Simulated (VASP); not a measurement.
VASP runs on HgS (zinc blende) share one base input (PBE GGA, plane waves, VASP's PBE PAW potentials (set 64)) and change the settings named in each case.

**POSCAR**
```
HgS
1
    0.0000000000     2.9250000000     2.9250000000
    2.9250000000     0.0000000000     2.9250000000
    2.9250000000     2.9250000000     0.0000000000
Hg S
1 1
Direct
  0.0000000000   0.0000000000   0.0000000000
  0.2500000000   0.2500000000   0.2500000000
```

File KPOINTS:
```
Automatic mesh
0
Gamma
7 7 7
0 0 0
```

INCAR:
```
SYSTEM=HgS
PREC=Accurate; ENCUT=550; LREAL=.FALSE.
LASPH=.TRUE.
EDIFF=1E-7; NELM=100; ALGO=Normal
LMAXMIX=6
ISMEAR=0; SIGMA=0.05
GGA=PE
ISIF=2
LWAVE=.FALSE.; LCHARG=.FALSE.
```

POTCAR, in this order: Hg S (PBE.64 set). Program: vasp_std.

```
change                                       P (GPa)  electronic steps
-------------------------------------------  -------  ----------------
base run                                        4.68                17
LOPTICS = .TRUE., NBANDS = 10, NEDOS = 601      4.67                16
LOPTICS = .TRUE., NBANDS = 11, NEDOS = 601      4.67                16
LOPTICS = .TRUE., NBANDS = 13, NEDOS = 601      4.68                17
LOPTICS = .TRUE., NBANDS = 17, NEDOS = 601      4.66                15
LOPTICS = .TRUE., NBANDS = 25, NEDOS = 601      4.66                13
LOPTICS = .TRUE., NBANDS = 41, NEDOS = 601      4.66                14
LOPTICS = .TRUE., NBANDS = 73, NEDOS = 601      4.66                13
LOPTICS = .TRUE., NBANDS = 137, NEDOS = 601     4.66                13
```

The compound is HgS in the zinc blende structure, metacinnabar; cinnabar is the stable form. The cell was not relaxed at this level.
